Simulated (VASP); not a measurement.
Given:

```yaml
crystal:
  lattice:
    - [0.00000, 3.17433, 3.17433]
    - [3.17433, 0.00000, 3.17433]
    - [3.17433, 3.17433, 0.00000]
  atoms:
    - { symbol: K, position: [0.25000, 0.25000, 0.25000] }
    - { symbol: K, position: [0.75000, 0.75000, 0.75000] }
    - { symbol: O, position: [0.00000, 0.00000, 0.00000] }
```

The numbers are results of PBEsol GGA, VASP's PBE PAW potentials (set 64) (plane waves; VASP), not measurements. Settings: 520 eV cut-off, 7×7×7 Γ-centred mesh, tetrahedra with Blöchl corrections, potentials K_sv O.

### Question
What does the run give for the energy per atom (σ→0)?

### Answer

```yaml
energy per atom (σ→0): -3.554 eV/atom
```

Total energies compare only between runs with the same potentials, cut-off and functional.

The compound is K2O in the antifluorite structure. It was relaxed first.
